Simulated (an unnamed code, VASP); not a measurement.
# Ta2WCSeSF2 (Ta2CF2 MXene under 2H-WSSe, AC) in two plane-wave programs, part 2 of 2

Aim: how closely do two programs agree when they are given the same cell, functional and k mesh? Of the first pair: The structure shown is the start of the unnamed-code relaxation below; VASP solves that cell, so the two are compared at the walk's first step.

VASP 6.6.1 and the unnamed code.

So far: The structure; the unnamed code: relaxation, PBE with D3(BJ).

### Step 3. VASP: single point, PBE with D3(BJ), start cell, pair 1

Level of this step: PBE with D3(BJ), no spin polarisation; plane waves and PAW (F, Ta_pv, C, Se, W, S) (VASP).

The same cell, functional, mesh and smearing now go to VASP, with its own data sets.

Lines of VASP's logs that name or quote its potential files are left out.

Contents of INCAR:

```
SYSTEM = Ta2WCSeSF2
PREC = Accurate
ENCUT = 520
EDIFF = 1E-06
NELM = 120
ISMEAR = -1
SIGMA = 0.05
LREAL = .FALSE.
ALGO = Normal
GGA = PE
IVDW = 12
NBANDS = 37
LASPH = .TRUE.
LORBIT = 11
LWAVE = .FALSE.
LCHARG = .FALSE.
ISIF = 2
LDIPOL = .TRUE.
IDIPOL = 3
DIPOL = 0.5 0.5 0.487
LVHAR = .TRUE.
GGA_COMPAT = .FALSE.
NELMDL = -8
KPAR = 2
```

Contents of POSCAR:

```
Ta2WCSeSF2
1.0
    3.2380400000      0.0000000000      0.0000000000
   -1.6190200000      2.8042250000      0.0000000000
    0.0000000000      0.0000000000     52.9905630000
F Ta C Se W S
2 2 1 1 1 1
Direct
    0.3333332739      0.6666665478      0.3962969784
    0.6666667261      0.3333334522      0.4809488437
    0.6666667261      0.3333334522      0.4146011810
    0.3333332739      0.6666665478      0.4626446411
    0.0000000000      0.0000000000      0.4386229110
    0.0000000000      0.0000000000      0.5356755693
    0.6666667261      0.3333334522      0.5717333103
    0.0000000000      0.0000000000      0.6037030216
```

Contents of KPOINTS:

```
Automatic mesh
0
Gamma
12 12 1
0 0 0
```

Potentials, in the order of the species: F, Ta_pv, C, Se, W and S (PBE family, release 64).

Command:

```sh
mpirun -np 2 vasp_std
```

Numbers of over 12 decimals in the logs are rounded to 6 here.

Log:

```text
[banner, memory and clock lines left out]
running    2 mpi-ranks, on    1 nodes
 distrk:  each k-point on    1 cores,    2 groups
 distr:  one band on    1 cores,    1 groups

 POSCAR found type information on POSCAR F TaC SeW S
 POSCAR found :  6 types and       8 ions
 LDA part: xc-table for (Slater+PW92), standard interpolation
|                                                                             |
|           W    W    AA    RRRRR   N    N  II  N    N   GGGG   !!!           |
|           W    W   A  A   R    R  NN   N  II  NN   N  G    G  !!!           |
|           W    W  A    A  R    R  N N  N  II  N N  N  G       !!!           |
|           W WW W  AAAAAA  RRRRR   N  N N  II  N  N N  G  GGG   !            |
|           WW  WW  A    A  R   R   N   NN  II  N   NN  G    G                |
|           W    W  A    A  R    R  N    N  II  N    N   GGGG   !!!           |
|                                                                             |
|     One of the lattice vectors is very long (>50 A), but AMIN is rather     |
|     large. This can spoil convergence since charge sloshing might occur     |
|     along the long lattice vector. If problems with convergence are         |
|     observed, try to decrease AMIN to a smaller value (e.g. 0.01).          |
|     Note: This warning only applies if the self-consistency cycle is        |
|     used.                                                                   |
|                                                                             |

 POSCAR, INCAR and KPOINTS ok, starting setup
 FFT: planning ... GRIDC
 FFT: planning ... GRID_SOFT
 FFT: planning ... GRID
 WAVECAR not read
 entering main loop
       N       E                     dE             d eps       ncg     rms          rms(c)
DAV:   1     0.497470657114E+03    0.49747E+03   -0.26153E+04  1702   0.122E+03
DAV:   2    -0.598797726165E+01   -0.50346E+03   -0.49224E+03  1954   0.285E+02
DAV:   3    -0.703001561753E+02   -0.64312E+02   -0.63506E+02  1717   0.105E+02
DAV:   4    -0.724389797610E+02   -0.21388E+01   -0.21038E+01  1863   0.194E+01
DAV:   5    -0.725159246124E+02   -0.76945E-01   -0.76405E-01  1900   0.310E+00
DAV:   6    -0.725186892131E+02   -0.27646E-02   -0.27582E-02  1911   0.613E-01
DAV:   7    -0.725188326138E+02   -0.14340E-03   -0.14324E-03  1932   0.117E-01
DAV:   8    -0.725188379368E+02   -0.53230E-05   -0.53177E-05  1791   0.235E-02    0.358E+01
DAV:   9    -0.643945933233E+02    0.81242E+01   -0.47146E+01  1927   0.298E+01    0.149E+01
DAV:  10    -0.668368993008E+02   -0.24423E+01   -0.30774E+01  1987   0.198E+01    0.916E+00
DAV:  11    -0.946890297228E+02   -0.27852E+02   -0.19843E+02  2135   0.281E+01    0.249E+01
DAV:  12    -0.646317366533E+02    0.30057E+02   -0.34714E+02  2039   0.267E+01    0.739E+00
DAV:  13    -0.643887357995E+02    0.24300E+00   -0.33733E+01  1721   0.162E+01    0.330E+00
DAV:  14    -0.640213429552E+02    0.36739E+00   -0.22755E+00  1882   0.519E+00    0.180E+00
[...]
DAV:  31    -0.638552207438E+02   -0.28030E-04   -0.91062E-06  1455   0.834E-03    0.521E-03
DAV:  32    -0.638552387475E+02   -0.18004E-04   -0.37100E-06  1399   0.682E-03    0.226E-03
DAV:  33    -0.638552509161E+02   -0.12169E-04   -0.96159E-07  1063   0.340E-03    0.147E-03
DAV:  34    -0.638552559188E+02   -0.50027E-05   -0.24434E-07  1000   0.197E-03    0.136E-03
DAV:  35    -0.638552601588E+02   -0.42400E-05   -0.16283E-07   998   0.140E-03    0.126E-03
DAV:  36    -0.638552646422E+02   -0.44834E-05   -0.22250E-07  1032   0.996E-04    0.573E-04
DAV:  37    -0.638552659817E+02   -0.13395E-05   -0.74298E-08   950   0.114E-03    0.464E-04
DAV:  38    -0.638552668443E+02   -0.86258E-06   -0.54623E-08   897   0.802E-04
   1 F= -.66109222E+02 E0= -.66089441E+02  d E =-.395621E-01
```

From OUTCAR (step 3):

```text
ion  position               nearest neighbor table
   1  0.333  0.667  0.396-   3 2.11   3 2.11   3 2.11
   2  0.667  0.333  0.481-   4 2.11   4 2.11   4 2.11
   3  0.667  0.333  0.415-   1 2.11   1 2.11   1 2.11   5 2.26   5 2.26   5 2.26   4 3.16   4 3.16
                             4 3.16
   4  0.333  0.667  0.463-   2 2.11   2 2.11   2 2.11   5 2.26   5 2.26   5 2.26   3 3.16   3 3.16
                             3 3.16
   5  0.000  0.000  0.439-   3 2.26   4 2.26   3 2.26   3 2.26   4 2.26   4 2.26
   6  0.000  0.000  0.536-   7 2.67   7 2.67   7 2.67
   7  0.667  0.333  0.572-   8 2.52   8 2.52   8 2.52   6 2.67   6 2.67   6 2.67
   8  0.000  0.000  0.604-   7 2.52   7 2.52   7 2.52

  LATTYP: Found a hexagonal cell.
 ALAT       =     3.2380400000
 C/A-ratio  =    16.3650118590

 Subroutine GETGRP returns: Found  6 space group operations
 (whereof  6 operations were pure point group operations)

The static configuration has the point symmetry C_3v.

 Found     19 irreducible k-points:

   k-points           NKPTS =     19   k-points in BZ     NKDIM =     19   number of bands    NBANDS=     37

   dimension x,y,z NGX =    24 NGY =   24 NGZ =  400
   dimension x,y,z NGXF=    48 NGYF=   48 NGZF=  800

   ENCUT  =  520.0 eV  38.22 Ry    6.18 a.u.   6.02  6.02 98.53*2*pi/ulx,y,z

   NELECT =      58.0000    total number of electrons

 k-points in reciprocal lattice and weights: Automatic mesh
   0.00000000  0.00000000  0.00000000       0.007
   0.08333333  0.00000000  0.00000000       0.042
   0.16666667  0.00000000  0.00000000       0.042
   0.25000000 -0.00000000  0.00000000       0.042
   0.33333333 -0.00000000  0.00000000       0.042
   0.41666667 -0.00000000  0.00000000       0.042
   0.50000000 -0.00000000  0.00000000       0.021
   0.08333333  0.08333333  0.00000000       0.042
   0.16666667  0.08333333  0.00000000       0.083
[...]
0.33333333  0.25000000  0.00000000       0.083
   0.33333333  0.33333333  0.00000000       0.014

 dipolmoment           0.000000      0.000000      0.107905 electrons x Angstroem

 average (electrostatic) potential at core
       1 -85.2924       2 -85.1866       3 -45.7045       4 -45.7411       5 -56.6687
       6 -60.2823       7 -48.0003       8 -93.4234

 E-fermi :  -0.9532

 k-point     1 :       0.0000    0.0000    0.0000
  band No.  band energies     occupation
    ...
     27      -2.6016      2.00000
     28      -2.3055      2.00000
     29      -2.3055      2.00000
     30      -1.9315      2.00000
     31      -1.0552      1.76977
     32      -0.3259      0.00001
     33      -0.3259      0.00001
     34      -0.2330      0.00000
     35       0.6164      0.00000
     36       0.6165      0.00000
    ...

 k-point     2 :       0.0833    0.0000    0.0000
  band No.  band energies     occupation
    ...
     27      -2.5934      2.00000
     28      -2.4229      2.00000
     29      -2.0874      2.00000
     30      -1.8049      2.00000
     31      -1.0397      1.69860
     32      -0.5478      0.00060
     33      -0.2327      0.00000
     34       0.1003      0.00000
     35       0.4068      0.00000
     36       0.5312      0.00000
    ...

 k-point     3 :       0.1667    0.0000    0.0000
  band No.  band energies     occupation
    ...
     26      -2.9541      2.00000
     27      -2.8563      2.00000
     28      -2.6956      2.00000
     29      -1.5805      1.99999
     30      -1.4884      1.99996
     31      -0.8917      0.45182
     32      -0.7151      0.01695
     33      -0.1920      0.00000
     34       0.0443      0.00000
     35       0.3232      0.00000
    ...

 Edisp (eV)   -2.25396

  Total      -0.60155    -0.60155   -12.87016     0.00000     0.00000     0.00000
  in kB      -2.00302    -2.00302   -42.85494     0.00000     0.00000     0.00000
  external pressure =      -15.62 kB  Pullay stress =        0.00 kB

  energy-cutoff  :      520.00
  volume of cell :      481.16
      direct lattice vectors                 reciprocal lattice vectors
     3.238040000  0.000000000  0.000000000     0.308828798  0.178302383  0.000000000
    -1.619020000  2.804225000  0.000000000     0.000000000  0.356604766  0.000000000
     0.000000000  0.000000000 52.990563000     0.000000000  0.000000000  0.018871285

 POSITION                                       TOTAL-FORCE (eV/Angst)
 -----------------------------------------------------------------------------------
      0.00000      1.86948     21.00000        -0.000000     -0.000000     -3.880104
      1.61902      0.93474     25.48575         0.000000     -0.000000      3.513414
      1.61902      0.93474     21.96995        -0.000000      0.000000      7.832889
      0.00000      1.86948     24.51580        -0.000000     -0.000000     -7.302705
      0.00000      0.00000     23.24287        -0.000000     -0.000000      0.001399
      0.00000      0.00000     28.38575        -0.000000     -0.000000      2.426163
      1.61902      0.93474     30.29647        -0.000000     -0.000000     -0.074273
      0.00000      0.00000     31.99056        -0.000000     -0.000000     -2.516783
 -----------------------------------------------------------------------------------
    total drift:                                0.000000     -0.000005     -0.000061

  FREE ENERGIE OF THE ION-ELECTRON SYSTEM (eV)
  ---------------------------------------------------
  free  energy   TOTEN  =       -66.1092220056 eV

  energy  without entropy=      -66.0696599306  energy(sigma->0) =      -66.08944097

 vacuum level on the upper side and lower side of the slab         3.682         1.532

 total charge
# of ion       s       p       d       tot
------------------------------------------
    1        1.747   4.403   0.000   6.150
    2        1.745   4.404   0.000   6.149
    3        0.263   6.174   2.393   8.830
    4        0.256   6.172   2.391   8.819
    5        0.847   1.537   0.000   2.384
    6        1.477   2.286   0.051   3.814
    7        0.494   0.544   3.963   5.000
    8        1.363   2.283   0.000   3.645
--------------------------------------------------
tot          8.192  27.802   8.797  44.792

[... 3 further parts left out ...]
```

This run has no spin polarisation, so a moment on W, if there is one, isn't seen. The data set W keeps the semicore shell frozen, which is cheaper and a little less accurate.

### Step 4. Differences

Known differences besides the potentials themselves: the unnamed code cuts the interaction across the vacuum, VASP repeats the sheet with a dipole correction (LDIPOL); the data sets hold 80 valence electrons in the unnamed code (on its default PAW (the set named soft_2) files) and 58 in VASP; the cutoff is 420 eV in the unnamed code and 520 eV in VASP. Total energies have different zeros and are not compared.

Forces (eV/Å; atoms numbered as in POSCAR):

```
atom       unnamed x, y, z          VASP x, y, z
  F1  0.000, 0.000, -3.831  0.000, 0.000, -3.880
  F2   0.000, 0.000, 3.473   0.000, 0.000, 3.513
 Ta3   0.000, 0.000, 7.800   0.000, 0.000, 7.833
 Ta4  0.000, 0.000, -7.278  0.000, 0.000, -7.303
  C5   0.000, 0.000, 0.003   0.000, 0.000, 0.001
 Se6   0.000, 0.000, 2.361   0.000, 0.000, 2.426
  W7  0.000, 0.000, -0.105  0.000, 0.000, -0.074
  S8  0.000, 0.000, -2.423  0.000, 0.000, -2.517
```

The forces differ by 29 meV/Å r.m.s., which is 1.1 % of the r.m.s. force of 2.536 eV/Å (both taken over all components). Where the cell holds vacuum, a pressure given here is an average over it and none of the material.

### Step 5. The unnamed code: relaxation, PBE with D3(BJ)

This run makes the geometry at which the two programs are then compared.

The structure compared here is the end of the unnamed-code relaxation.

This is the run of step 2 again, met here at its other cell.

### Step 6. VASP: single point, PBE with D3(BJ), relaxed cell, pair 2

The same cell, functional, mesh and smearing now go to VASP, with its own data sets.

INCAR is that of step 3.

Contents of POSCAR:

```
Ta2WCSeSF2
1.0
    3.1996471874      0.0000000000      0.0000000000
   -1.5998235937      2.7709757475      0.0000000000
    0.0000000000      0.0000000000     52.9905628441
F Ta C Se W S
2 2 1 1 1 1
Direct
    0.3333333333      0.6666666667      0.3922615955
    0.6666666667      0.3333333333      0.4858467251
    0.6666666667      0.3333333333      0.4186880912
    0.3333333333      0.6666666667      0.4596941646
    0.0000000000      0.0000000000      0.4391705859
    0.0000000000      0.0000000000      0.5380917635
    0.6666666667      0.3333333333      0.5706058693
    0.0000000000      0.0000000000      0.5998676713
```

KPOINTS is that of step 3.

Command:

```sh
mpirun -np 2 vasp_std
```

Log:

```text
[banner, memory and clock lines left out]
running    2 mpi-ranks, on    1 nodes
[...]
LDA part: xc-table for (Slater+PW92), standard interpolation
 [... a notice as in an earlier step ...]

 POSCAR, INCAR and KPOINTS ok, starting setup
[...]
entering main loop
       N       E                     dE             d eps       ncg     rms          rms(c)
DAV:   1     0.505857395578E+03    0.50586E+03   -0.26100E+04  1694   0.122E+03
DAV:   2    -0.894670360432E+01   -0.51480E+03   -0.50249E+03  1991   0.288E+02
DAV:   3    -0.729380561032E+02   -0.63991E+02   -0.63369E+02  1704   0.105E+02
DAV:   4    -0.748272379914E+02   -0.18892E+01   -0.18707E+01  1914   0.190E+01
[...]
DAV:  28    -0.668922232078E+02   -0.22103E-05   -0.43594E-08  1036   0.864E-04    0.148E-04
DAV:  29    -0.668922251561E+02   -0.19483E-05   -0.47747E-08  1110   0.531E-04    0.126E-04
DAV:  30    -0.668922255582E+02   -0.40211E-06   -0.53299E-09   985   0.338E-04
   1 F= -.69232380E+02 E0= -.69227633E+02  d E =-.949362E-02
```

Parts of OUTCAR (step 6):

```text
 Edisp (eV)   -2.34015

  Total      -0.04849    -0.04849    -0.11116     0.00000    -0.00000     0.00000
  in kB      -0.16535    -0.16535    -0.37908     0.00000    -0.00000     0.00000
  external pressure =       -0.24 kB  Pullay stress =        0.00 kB

 POSITION                                       TOTAL-FORCE (eV/Angst)
 -----------------------------------------------------------------------------------
     -0.00000      1.84732     20.78616         0.000000     -0.000000     -0.019280
      1.59982      0.92366     25.74529        -0.000000     -0.000000      0.020274
      1.59982      0.92366     22.18652         0.000000     -0.000000     -0.031738
     -0.00000      1.84732     24.35945        -0.000000     -0.000000      0.029388
      0.00000      0.00000     23.27190         0.000000     -0.000000     -0.000105
      0.00000      0.00000     28.51379         0.000000      0.000000      0.037804
      1.59982      0.92366     30.23673         0.000000     -0.000000      0.022865
      0.00000      0.00000     31.78733         0.000000     -0.000000     -0.059207
 -----------------------------------------------------------------------------------
    total drift:                                0.000000     -0.000000     -0.001589

  FREE ENERGIE OF THE ION-ELECTRON SYSTEM (eV)
  ---------------------------------------------------
  free  energy   TOTEN  =       -69.2323800864 eV

  energy  without entropy=      -69.2228864643  energy(sigma->0) =      -69.22763328

[... 1 part as in an earlier step ...]

[... 2 further parts left out ...]
[key lines of the parts left out:]
E-fermi :  -1.4906
```

### Step 7. Comparison

What differs besides the data sets and the points named for the pairs above, as far as they apply: the data sets hold 80 valence electrons in the unnamed code (on its default PAW (the set named soft_2) files) and 58 in VASP. Total energies have different zeros and are not compared.

The largest component of a force difference here is 59 meV/Å. Where the cell holds vacuum, a pressure given here is an average over it and none of the material.

### Step 8. Results

```json
{"r.m.s. force difference (single point, PBE with D3(BJ), start cell, pair 1)": "1.1 % of the r.m.s. force", "r.m.s. force difference (single point, PBE with D3(BJ), relaxed cell, pair 2)": "18 meV/Å"}
```

**Reading.** The r.m.s. force difference is 18 meV/Å (single point, PBE with D3(BJ), relaxed cell, pair 2), beyond the 12 meV/Å picked in this series as the mark of a large difference. The data sets hold unlike numbers of valence electrons (80 in the unnamed code and 58 in VASP), so part of the differences may come from the potentials. What causes the difference of the single point, PBE with D3(BJ), relaxed cell, pair 2 pair stays open here. How closely two codes agree says nothing of how well the functional describes the real material.

[Lines on the potential files, build, host, timing and source positions are cut from VASP's logs without a mark.]

[Logs are printed without paths, hosts, clocks, repeated set-up lines and the standing remarks that a program may print on its own settings, such as how far it seeks lower states.]

[Hosts, paths, dates, database ids (printed as entryN), source tags and the programs' standing remarks are cut or masked in the printed files.]

[VASP runs that did not converge can be left out without a line of their own.]
